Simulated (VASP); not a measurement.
# EuN in VASP: further runs, part 2 of 2

VASP 6.6.1.

### 3 Single point, PBEsol, collinear spin, ferromagnetic start (17.91 Å³/atom)

This run uses another cell than the first one, of 17.91 Å³/atom.

INCAR

```
  PREC = Accurate
  ENCUT = 520
  EDIFF = 1E-7
  ISMEAR = 0
  SIGMA = 0.05
  LREAL = F
  LASPH = T
  NELM = 150
  ALGO = Normal
  ISIF = 2
  LWAVE = F
  LCHARG = T
  ISPIN = 2
  MAGMOM = 6.62 0
  LORBIT = 11
  LMAXMIX = 6
  GGA = PS
  LELF = T
  LVHAR = T
  NBANDS = 22
```

KPOINTS

```
regular mesh
0
Gamma
  10 10 10
```

POSCAR

```
EuN
1.0
    0.0000000000      2.6165565529      2.6165565529
    2.6165565529      0.0000000000      2.6165565529
    2.6165565529      2.6165565529      0.0000000000
Eu N
1 1
Direct
    0.0000000000      0.0000000000      0.0000000000
    0.2500000000      0.2500000000      0.2500000000
```

Potentials or basis: VASP PAW PBE potentials, release 64 (Eu, N).

The run is started by

```console
$ cat potpaw_PBE.64/Eu/POTCAR potpaw_PBE.64/N/POTCAR > POTCAR
$ mpirun -np 1 vasp_std > vasp.out
```

OUTCAR:

```text
PREC = Accurate
   ENCUT = 520
   EDIFF = 1E-7
   ISMEAR = 0
   LREAL = F
   LASPH = T
   NELM = 150
   ISIF = 2
   ISPIN = 2
   LORBIT = 11
   GGA = PS

 ion  position               nearest neighbor table
   1  0.000  0.000  0.000-   2 2.27   2 2.27   2 2.27   2 2.27
   2  0.250  0.250  0.250-   1 2.27   1 2.27   1 2.27   1 2.27

  LATTYP: Found a face centered cubic cell.
 ALAT       =     5.2331131058

  Lattice vectors:

 A1 = (   0.0000000000,   2.6165565529,   2.6165565529)
 A2 = (   2.6165565529,   0.0000000000,   2.6165565529)
 A3 = (   2.6165565529,   2.6165565529,   0.0000000000)

Analysis of symmetry for initial positions (statically):
=====================================================================
 Subroutine PRICEL returns:
 Original cell was already a primitive cell.

 Routine SETGRP: Setting up the symmetry group for a
 face centered cubic supercell.

 Subroutine GETGRP returns: Found 24 space group operations
 (whereof 24 operations were pure point group operations)
 out of a pool of 48 trial point group operations.

The static configuration has the point symmetry T_d .

Analysis of symmetry for dynamics (positions and initial velocities):
=====================================================================
 Subroutine PRICEL returns:
 Original cell was already a primitive cell.

 Routine SETGRP: Setting up the symmetry group for a
 face centered cubic supercell.

 Subroutine GETGRP returns: Found 24 space group operations
 (whereof 24 operations were pure point group operations)
 out of a pool of 48 trial point group operations.

The dynamic configuration has the point symmetry T_d .

Analysis of structural, dynamic, and magnetic symmetry:
=====================================================================
 Subroutine PRICEL returns:
[... 151 lines left out ...]
  ext. energy  EPLUGINS =         0.00000000
  ---------------------------------------------------
  free energy    TOTEN  =       -22.07399219 eV

  energy without entropy =      -22.06917499  energy(sigma->0) =      -22.07158359

 E-fermi :   2.5566     XC(G=0): -10.7568

 val. band max:        2.5549568116   @ k =  -0.2000   0.2000   0.0000
 cond. band min:       2.5663399274   @ k =   0.4000   0.2000   0.1000
 fundamental gap:      0.0113831158
 Fermi energy:         2.5566010217

 spin component 1

 k-point     1 :       0.0000    0.0000    0.0000
  band No.  band energies     occupation
      1     -37.9333      1.00000
      2     -16.2160      1.00000
      3     -16.2160      1.00000
      4     -16.2160      1.00000
      5      -9.8061      1.00000
      6       0.0686      1.00000
[... 589 lines left out ...]
     21      12.1643      0.00000
     22      15.5005      0.00000

 [... further k-points ...]

 spin component 2

 k-point     1 :       0.0000    0.0000    0.0000
  band No.  band energies     occupation
      1     -35.1778      1.00000
      2     -14.1836      1.00000
      3     -14.1836      1.00000
      4     -14.1836      1.00000
      5     -10.1615      1.00000
      6       0.0429      1.00000
[... 589 lines left out ...]
     21      13.0322      0.00000
     22      16.2516      0.00000

 [... further k-points ...]

------------------------ aborting loop because EDIFF is reached ----------------------------------------

  FORCE on cell =-STRESS in cart. coord.  units (eV):
  Direction    XX          YY          ZZ          XY          YZ          ZX
  --------------------------------------------------------------------------------------
  -------------------------------------------------------------------------------------
  Total        1.0087529      1.0087529      1.0087529      0.0000000      0.0000000      0.0000000
  in kB       45.1102285     45.1102285     45.1102285      0.0000000      0.0000000      0.0000000
  external PRESSURE =      45.1102285 kB  Pullay stress =       0.0000000 kB

 VOLUME and BASIS-vectors are now :
 -----------------------------------------------------------------------------
  energy-cutoff  :      520.00
  volume of cell :       35.83
      direct lattice vectors                 reciprocal lattice vectors
     0.000000000  2.616556553  2.616556553    -0.191090844  0.191090844  0.191090844
     2.616556553  0.000000000  2.616556553     0.191090844 -0.191090844  0.191090844
     2.616556553  2.616556553  0.000000000     0.191090844  0.191090844 -0.191090844

 POSITION                                       TOTAL-FORCE (eV/Angst)
 -----------------------------------------------------------------------------------
      0.00000      0.00000      0.00000        -0.000000     -0.000000     -0.000000
      1.30828      1.30828      1.30828         0.000000      0.000000      0.000000
 -----------------------------------------------------------------------------------
    total drift:                                0.000000      0.000000      0.000000

  FREE ENERGIE OF THE ION-ELECTRON SYSTEM (eV)
  ---------------------------------------------------
  free  energy   TOTEN  =       -22.0739921875 eV

  energy  without entropy=      -22.0691749865  energy(sigma->0) =      -22.07158359

 total charge

# of ion       s       p       d       f       tot
--------------------------------------------------
    1        2.065   5.712   0.728   6.286  14.791
    2        1.274   2.390   0.000   0.000   3.663
--------------------------------------------------
tot          3.339   8.101   0.728   6.286  18.455

 magnetization (x)

# of ion       s       p       d       f       tot
--------------------------------------------------
    1       -0.003  -0.098   0.090   6.119   6.108
    2       -0.014  -0.288   0.000   0.000  -0.302
--------------------------------------------------
tot         -0.017  -0.386   0.090   6.119   5.806
```

OSZICAR:

```text
N       E                     dE             d eps       ncg     rms          rms(c)
DAV:   1     0.134877941556E+03    0.13488E+03   -0.82021E+03  5708   0.455E+03
DAV:   2    -0.458428007250E+01   -0.13946E+03   -0.11974E+03  5676   0.386E+02
DAV:   3    -0.217915937952E+02   -0.17207E+02   -0.16734E+02  5898   0.111E+02
[... 23 lines left out ...]
DAV:  27    -0.220739911389E+02   -0.42328E-06   -0.31189E-06  6518   0.236E-02    0.163E-01
DAV:  28    -0.220739912920E+02   -0.15318E-06   -0.11763E-06  6240   0.349E-02    0.783E-02
DAV:  29    -0.220739919902E+02   -0.69821E-06   -0.16660E-06  5804   0.387E-02    0.402E-02
DAV:  30    -0.220739921567E+02   -0.16649E-06   -0.64154E-07  6494   0.223E-02    0.477E-03
DAV:  31    -0.220739921875E+02   -0.30777E-07   -0.25012E-07  3678   0.253E-03
   1 F= -.22073992E+02 E0= -.22071584E+02  d E =-.481720E-02  mag=     5.9999
```

It took 2.4 min on 1 thread of Intel Xeon Platinum 8488C (Sapphire Rapids), shared host; peak memory 0.23 GiB.

Results:

- Free energy: -22.0740 eV
- Pressure: 4.5 GPa
- Band gap on the k mesh: zero (filled and empty bands overlap)
- Net moment: 6.00 μB per cell
- Site moments: Eu +6.11; N -0.30 μB
- Valence electrons inside the program's atomic spheres: Eu 14.79; N 3.66

Caveat: the cell stands under pressure; the PAW data sets were made with another functional, which shifts forces and pressure a little; spin-orbit coupling is left out, which moves the levels of the heavy elements; a cell with one magnetic atom can't hold antiferromagnetic order, which such compounds often take; semilocal functionals describe open f shells poorly, which spoils levels, moments and volumes. With open d or f shells a metallic result of PBEsol can be an artefact of self-interaction; +U or a hybrid may open a gap.

### 4 Single point, PBEsol, collinear spin, ferromagnetic start (18.29 Å³/atom)

This run uses another cell than the first one, of 18.29 Å³/atom.

INCAR

```
ALGO     = Normal         # electronic algorithm
EDIFF    = 1E-6           # SCF threshold, eV
ENCUT    = 520            # plane-wave cutoff, eV
GGA      = PS             # functional
ISIF     = 2              # what is computed and relaxed
ISMEAR   = 0              # smearing method
ISPIN    = 2              # spin polarisation
LASPH    = T              # aspherical terms in the spheres
LCHARG   = F              # write CHGCAR
LMAXMIX  = 6              # l up to which the mixer works
LORBIT   = 11             # projections on sites
LREAL    = F              # projectors in reciprocal space
LWAVE    = F              # write WAVECAR
MAGMOM   = 6.64 0         # initial moments
NBANDS   = 22             # bands
NELM     = 150            # most SCF steps
PREC     = Accurate       # precision mode
SIGMA    = 0.05           # smearing width, eV
```

KPOINTS

```
k-points
0
Gamma
  10 10 10
```

POSCAR

```
EuN
1.0
    0.0000000000      2.6346023407      2.6346023407
    2.6346023407      0.0000000000      2.6346023407
    2.6346023407      2.6346023407      0.0000000000
Eu N
1 1
Direct
    0.0000000000      0.0000000000      0.0000000000
    0.2500000000      0.2500000000      0.2500000000
```

The run is started by

```console
$ cat potpaw_PBE.64/Eu/POTCAR potpaw_PBE.64/N/POTCAR > POTCAR
$ mpirun -np 1 vasp_std > vasp.out
```

Wall time 1.7 min (1 thread of Intel Xeon Platinum 8488C (Sapphire Rapids), shared host); peak memory 0.23 GiB.

Results (log left out):

```yaml
Free_energy: -22.0903 eV
Pressure: 2.3 GPa
Band_gap_on_the_k_mesh: zero (filled and empty bands overlap)
Net_moment: 6.00 μB per cell
Site_moments: Eu +6.12; N -0.31 μB
Valence_electrons_inside_the_program's_atomic_spheres: Eu 14.77; N 3.65
```

Levels at points of the mesh, in eV from the Fermi level:
Spin up:
| k point | band 11 | band 12 | band 13 | band 14 | band 15 | band 16 | band 17 | band 18 |
| --- | --- | --- | --- | --- | --- | --- | --- | --- |
| (0.00, 0.00, 0.00) | -0.32 | -0.32 | -0.31 | -0.31 | -0.31 | 2.13 | 5.27 | 5.27 |
| (0.50, 0.00, 0.00) | -0.40 | -0.40 | -0.31 | -0.21 | -0.21 | 4.08 | 5.66 | 5.66 |
| (0.50, 0.50, 0.00) | -0.43 | -0.43 | -0.43 | 0.49 | 0.49 | 2.04 | 4.91 | 7.21 |
Spin down:
| k point | band 5 | band 6 | band 7 | band 8 | band 9 | band 10 | band 11 | band 12 |
| --- | --- | --- | --- | --- | --- | --- | --- | --- |
| (0.00, 0.00, 0.00) | -12.66 | -2.43 | -2.43 | -2.43 | 1.43 | 3.98 | 3.98 | 3.98 |
| (0.50, 0.00, 0.00) | -11.40 | -1.83 | -1.83 | -1.54 | 3.13 | 3.76 | 3.83 | 3.83 |
| (0.50, 0.50, 0.00) | -10.95 | -3.27 | -0.58 | -0.58 | 2.78 | 3.58 | 3.86 | 4.06 |

Caveat: the PAW data sets were made with another functional, which shifts forces and pressure a little; spin-orbit coupling is left out, which moves the levels of the heavy elements; a cell with one magnetic atom can't hold antiferromagnetic order, which such compounds often take; semilocal functionals describe open f shells poorly, which spoils levels, moments and volumes. With open d or f shells a metallic result of PBEsol can be an artefact of self-interaction; +U or a hybrid may open a gap.

### 5 Single point, PBEsol, collinear spin, ferromagnetic start (19.03 Å³/atom)

This run uses another cell than the first one, of 19.03 Å³/atom.

INCAR

```
PREC     = Accurate       # precision mode
ENCUT    = 520            # plane-wave cutoff, eV
EDIFF    = 1E-6           # SCF threshold, eV
ISMEAR   = 0              # smearing method
SIGMA    = 0.05           # smearing width, eV
LREAL    = F              # projectors in reciprocal space
LASPH    = T              # aspherical terms in the spheres
NELM     = 150            # most SCF steps
ALGO     = Normal         # electronic algorithm
ISIF     = 2              # what is computed and relaxed
LWAVE    = F              # write WAVECAR
LCHARG   = F              # write CHGCAR
ISPIN    = 2              # spin polarisation
MAGMOM   = 6.64 0         # initial moments
LORBIT   = 11             # projections on sites
LMAXMIX  = 6              # l up to which the mixer works
GGA      = PS             # functional
NBANDS   = 22             # bands
```

KPOINTS

```
Automatic mesh
0
Gamma
  10 10 10
```

POSCAR

```
EuN
1.0
    0.0000000000      2.6699703509      2.6699703509
    2.6699703509      0.0000000000      2.6699703509
    2.6699703509      2.6699703509      0.0000000000
Eu N
1 1
Direct
    0.0000000000      0.0000000000      0.0000000000
    0.2500000000      0.2500000000      0.2500000000
```

The run is started by

```console
$ cat potpaw_PBE.64/Eu/POTCAR potpaw_PBE.64/N/POTCAR > POTCAR
$ mpirun -np 1 vasp_std > vasp.out
```

It took 1.8 min on 1 thread of Intel Xeon Platinum 8488C (Sapphire Rapids), shared host; peak memory 0.23 GiB.

Results (log left out):

```
Free energy                                           : -22.0943 eV
Pressure                                              : -1.5 GPa
Band gap on the k mesh                                : zero (filled and empty bands overlap)
Net moment                                            : 6.00 μB per cell
Site moments                                          : Eu +6.13; N -0.32 μB
Valence electrons inside the program's atomic spheres : Eu 14.72; N 3.63
```

Levels at points of the mesh, in eV from the Fermi level:
Spin up:
| k point | band 12 | band 13 | band 14 | band 15 | band 16 | band 17 |
| --- | --- | --- | --- | --- | --- | --- |
| (0.00, 0.00, 0.00) | -0.31 | -0.31 | -0.31 | -0.31 | 2.02 | 5.21 |
| (0.50, 0.00, 0.00) | -0.39 | -0.30 | -0.19 | -0.19 | 4.02 | 5.57 |
| (0.50, 0.50, 0.00) | -0.42 | -0.42 | 0.47 | 0.47 | 2.02 | 4.82 |
Spin down:
```csv
k point,band 5,band 6,band 7,band 8,band 9,band 10,band 11,band 12
"(0.00, 0.00, 0.00)",-12.55,-2.27,-2.27,-2.27,1.43,4.01,4.01,4.01
"(0.50, 0.00, 0.00)",-11.40,-1.71,-1.71,-1.54,3.18,3.80,3.87,3.87
"(0.50, 0.50, 0.00)",-10.99,-3.10,-0.57,-0.57,2.77,3.62,3.90,4.08
```

Caveat: the PAW data sets were made with another functional, which shifts forces and pressure a little; spin-orbit coupling is left out, which moves the levels of the heavy elements; a cell with one magnetic atom can't hold antiferromagnetic order, which such compounds often take; semilocal functionals describe open f shells poorly, which spoils levels, moments and volumes. The state reached can hang on the start; a lower one may exist.

### 6 Single point, PBEsol, collinear spin, ferromagnetic start (19.41 Å³/atom)

This run uses another cell than the first one, of 19.41 Å³/atom.

INCAR

```
SYSTEM = EuN
ALGO = Normal
EDIFF = 1E-6
ENCUT = 520
GGA = PS
ISIF = 2
ISMEAR = 0
ISPIN = 2
LASPH = .True.
LCHARG = .True.
LELF = .True.
LMAXMIX = 6
LORBIT = 11
LREAL = .False.
LVHAR = .True.
LWAVE = .False.
MAGMOM = 6.66 0
NBANDS = 22
NELM = 150
PREC = Accurate
SIGMA = 0.05
```

KPOINTS

```
k-points
0
Gamma
  10 10 10
  0 0 0
```

POSCAR

```
EuN
1.0
    0.0000000000      2.6873083065      2.6873083065
    2.6873083065      0.0000000000      2.6873083065
    2.6873083065      2.6873083065      0.0000000000
Eu N
1 1
Direct
    0.0000000000      0.0000000000      0.0000000000
    0.2500000000      0.2500000000      0.2500000000
```

Potentials or basis: VASP PAW PBE potentials, release 64 (Eu, N).

The run is started by

```console
$ cat potpaw_PBE.64/Eu/POTCAR potpaw_PBE.64/N/POTCAR > POTCAR
$ mpirun -np 1 vasp_std > vasp.out
```

Run time: 2.2 min. Hardware: 1 thread of Intel Xeon Platinum 8488C (Sapphire Rapids), shared host; peak memory 0.23 GiB.

Results (log left out):

```yaml
Free_energy: -22.0839 eV
Pressure: -3.1 GPa
Band_gap_on_the_k_mesh: zero (filled and empty bands overlap)
Net_moment: 6.00 μB per cell
Site_moments: Eu +6.14; N -0.32 μB
Valence_electrons_inside_the_program's_atomic_spheres: Eu 14.70; N 3.62
```

Levels at points of the mesh, in eV from the Fermi level:
Spin up:
```csv
k point,band 11,band 12,band 13,band 14,band 15,band 16,band 17,band 18
"(0.00, 0.00, 0.00)",-0.31,-0.31,-0.30,-0.30,-0.30,1.97,5.18,5.18
"(0.50, 0.00, 0.00)",-0.39,-0.39,-0.30,-0.18,-0.18,4.00,5.52,5.52
"(0.50, 0.50, 0.00)",-0.42,-0.42,-0.41,0.46,0.46,2.02,4.78,6.97
```
Spin down:
| k point | band 6 | band 7 | band 8 | band 9 | band 10 | band 11 |
| --- | --- | --- | --- | --- | --- | --- |
| (0.00, 0.00, 0.00) | -2.19 | -2.19 | -2.19 | 1.43 | 4.02 | 4.02 |
| (0.50, 0.00, 0.00) | -1.66 | -1.66 | -1.54 | 3.20 | 3.82 | 3.88 |
| (0.50, 0.50, 0.00) | -3.02 | -0.56 | -0.56 | 2.76 | 3.64 | 3.91 |

Caveat: the cell stands under tension; the PAW data sets were made with another functional, which shifts forces and pressure a little; spin-orbit coupling is left out, which moves the levels of the heavy elements; a cell with one magnetic atom can't hold antiferromagnetic order, which such compounds often take; semilocal functionals describe open f shells poorly, which spoils levels, moments and volumes. The state reached can hang on the start; a lower one may exist.

### 7 Single point, PBEsol, collinear spin, ferromagnetic start (atom 2 (N) moved 0.12 Å along z)

INCAR

```
PREC = Accurate
ENCUT = 520
EDIFF = 1E-6
ISMEAR = 0
SIGMA = 0.05
LREAL = False
LASPH = True
NELM = 150
ALGO = Normal
ISIF = 2
LWAVE = False
LCHARG = False
ISPIN = 2
MAGMOM = 6.64 0
LORBIT = 11
LMAXMIX = 6
GGA = PS
NBANDS = 22
```

KPOINTS

```
Automatic mesh
0
Gamma
  10 10 10
```

POSCAR

```
EuN
1.0
    0.0000000000      2.6524042479      2.6524042479
    2.6524042479      0.0000000000      2.6524042479
    2.6524042479      2.6524042479      0.0000000000
Eu N
1 1
Direct
    0.0000000000      0.0000000000      0.0000000000
    0.2726209862      0.2726209862      0.2273790138
```

The run is started by

```console
$ cat potpaw_PBE.64/Eu/POTCAR potpaw_PBE.64/N/POTCAR > POTCAR
$ mpirun -np 1 vasp_std > vasp.out
```

It took 6.9 min on 1 thread of Intel Xeon Platinum 8488C (Sapphire Rapids), shared host; peak memory 0.36 GiB.

Results (log left out):

- Free energy: -22.0479 eV
- Pressure: 0.9 GPa
- Largest force: 0.815 eV/Å
- Band gap on the k mesh: zero (filled and empty bands overlap)
- Net moment: 6.00 μB per cell
- Site moments: Eu +6.12; N -0.31 μB
- Valence electrons inside the program's atomic spheres: Eu 14.75; N 3.64

Forces on the atoms (eV/Å):
```
Eu   0.000  0.000  0.815
N    0.000  0.000 -0.815
```

Stress tensor (GPa, compression positive):
```
 1.17 -3.34  0.00
-3.34  1.17  0.00
 0.00  0.00  0.27
```

Levels at points of the mesh, in eV from the Fermi level:
Spin up:
```tsv
k point	band 12	band 13	band 14	band 15	band 16	band 17
(0.00, 0.00, 0.00)	-0.32	-0.32	-0.31	-0.29	2.04	5.19
(0.50, 0.00, 0.00)	-0.40	-0.30	-0.20	-0.09	3.76	5.13
(0.00, 0.00, 0.50)	-0.38	-0.33	-0.28	-0.20	4.29	5.31
(0.50, 0.50, 0.00)	-0.43	-0.41	0.37	0.55	1.93	4.98
(0.00, 0.50, 0.50)	-0.42	-0.40	0.47	0.49	2.05	4.84
```
Spin down:
```tsv
k point	band 4	band 5	band 6	band 7	band 8	band 9	band 10	band 11	band 12	band 13
(0.00, 0.00, 0.00)	-16.73	-12.62	-2.39	-2.39	-2.27	1.40	3.99	3.99	3.99	4.13
(0.50, 0.00, 0.00)	-16.88	-11.21	-1.82	-1.55	-1.51	3.05	3.68	3.80	3.87	4.20
(0.00, 0.00, 0.50)	-16.90	-11.58	-2.04	-1.73	-1.61	3.18	3.82	3.86	3.90	4.15
(0.50, 0.50, 0.00)	-17.12	-11.03	-3.18	-0.59	-0.56	2.64	3.63	3.88	3.97	4.12
(0.00, 0.50, 0.50)	-17.17	-10.93	-3.21	-0.62	-0.61	2.77	3.55	3.88	4.08	4.10
```

Caveat: the cell differs from its parent crystal (atom 2 (N) moved 0.12 Å along z); the PAW data sets were made with another functional, which shifts forces and pressure a little; spin-orbit coupling is left out, which moves the levels of the heavy elements; a cell with one magnetic atom can't hold antiferromagnetic order, which such compounds often take; semilocal functionals describe open f shells poorly, which spoils levels, moments and volumes.

### 8 Summary

| cell | gap on the mesh (eV) | pressure (GPa) | moment (μB) | largest force (eV/Å) |
| --- | --- | --- | --- | --- |
| a = 3.807, b = 3.751, c = 3.751 Å, angles 59.0, 59.5, 59.5°, 2 atoms, atomic positions A | none | 0.4 | 6.00 | 0.19 |
| a = 3.700 Å, angles 60.0°, 2 atoms, atomic positions A | none | 4.5 | 6.00 | - |
| a = 3.726 Å, angles 60.0°, 2 atoms, atomic positions A | none | 2.3 | 6.00 | - |
| a = 3.776 Å, angles 60.0°, 2 atoms, atomic positions A | none | -1.5 | 6.00 | - |
| a = 3.800 Å, angles 60.0°, 2 atoms, atomic positions A | none | -3.1 | 6.00 | - |
| a = 3.751 Å, angles 60.0°, 2 atoms, atomic positions B | none | 0.9 | 6.00 | 0.81 |

Alike in all rows: task single point; level PBEsol; potentials or basis VASP PAW PBE potentials, release 64 (Eu, N); spin collinear, ferromagnetic start; k mesh 10 × 10 × 10; cutoff (eV) 520; smearing gaussian 0.05 eV.

Caveats: the PAW data sets were made with another functional, which shifts forces and pressure a little; spin-orbit coupling is left out, which moves the levels of the heavy elements; a cell with one magnetic atom can't hold antiferromagnetic order, which such compounds often take; semilocal functionals describe open f shells poorly, which spoils levels, moments and volumes; the cell stands under pressure (at least some runs); the cell stands under tension (at least some runs).

Absolute energies hang on the potentials; compare differences alone.
